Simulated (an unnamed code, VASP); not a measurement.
GeB2C3 in VASP and in the unnamed code

```
Ge B C
1.0
     4.93289    0.00000    0.00000
    -2.46644    4.27201    0.00000
     0.00000    0.00000    4.15714
Ge B C
1 2 3
Direct
  0.00000 0.00000 0.00000
  0.33333 0.66667 0.50000
  0.66667 0.33333 0.50000
  0.00000 0.00000 0.50000
  0.33333 0.66667 0.00000
  0.66667 0.33333 0.00000
```

Alike in both runs: task relaxation of cell and atoms; functional PBE; k mesh 6 × 6 × 4; occupations gaussian, width 0.1 eV; no spin polarisation.

```csv
,VASP,unnamed code
version,VASP 6.6.1,unnamed code
potentials or method,"VASP PAW PBE potentials, release 64 (Ge_d, B, C)","scalar-relativistic, plane waves, PAW"
plane-wave cutoff (eV),600,420
valence electrons in the cell,32,32
```

```csv
,VASP,unnamed code,unnamed code less VASP
"gap on the k mesh at the Fermi level, each at its own relaxed structure (eV)",none,none,-
relaxed volume (Å³/atom),19.24,7.78,-11.451
relaxed cell length with the largest relative difference (Å),6.582,3.772,-2.8095
energy change over the relaxation (meV/atom),-1243,-1180,+62.7
```

A gap of «none» marks a metal or a gap that the smearing closes. One of these differences is far larger than is usual between the two programs; its cause wasn't traced.

Caveats: the k mesh is coarse (spacing up to 0.38 Å⁻¹), so the values aren't converged; the volume moved by over 15 % (VASP).

Time and hardware:

- unnamed code: 45 s of wall time on 1 thread of an Arm Neoverse N1, started by `dft run input.yaml --threads 1 --pin off --max-ram 2560MiB --backend cpu --events-out ev --progress --plain --runs-dir out`.

Each time is that of a single run on a host shared with other jobs, which can slow it. The unnamed code's time covers its whole relaxation, of 10 steps. The unnamed code was a development build.
